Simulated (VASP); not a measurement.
```
CdSe
1.0
    0.00000     3.12167     3.12167
    3.12167     0.00000     3.12167
    3.12167     3.12167     0.00000
Cd Se
1 1
Direct
  0.00000   0.00000   0.00000
  0.25000   0.25000   0.25000
```

Method: PBE GGA with D3 dispersion (Becke-Johnson damping), VASP's PBE PAW potentials (set 64) (plane waves; VASP). Settings: 520 eV cut-off, 8×8×8 Γ-centred mesh, Gaussian smearing of 0.050 eV, potentials Cd Se.

Q: The job: CdSe (zinc blende), 2 atoms, PBE-D3(BJ), static run, 520 eV, 8×8×8 Γ-centred mesh. Roughly how much core time does it take on a busy server core?

A: About 10 core-seconds (one run on a shared machine, a rough figure). It had 29 irreducible k-points, 13 bands, up to 1676 plane waves and 14 electronic steps.

The compound is CdSe in the zinc blende structure, whereas wurtzite is the usual form. This cell is one point of a volume scan, at 1.06 of the reference volume.
